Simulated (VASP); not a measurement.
Here is the system:

```
LiH
1.0
    0.00000     2.03029     2.03029
    2.03029     0.00000     2.03029
    2.03029     2.03029     0.00000
Li H
1 1
Cartesian
  0.00000   0.00000   0.00000
  2.03029   2.03029   2.03029
```

Computed with SCAN meta-GGA, VASP's PBE PAW potentials (set 64) (plane waves; VASP 6.6.1). Run with 520 eV cut-off, 11×11×11 Γ-centred mesh, Gaussian smearing of 0.050 eV, potentials Li_sv H.

Task: The job: LiH (rock salt), 2 atoms, SCAN, static run, 520 eV, 11×11×11 Γ-centred mesh. Roughly how much core time does it take on a busy server core?

Result: About 40 core-seconds (one run on a shared machine, a rough figure). It had 56 irreducible k-points, 6 bands, up to 463 plane waves and 22 electronic steps.

The compound is LiH in the rock salt structure. This cell is one point of a volume scan, at 1.06 of the reference volume.
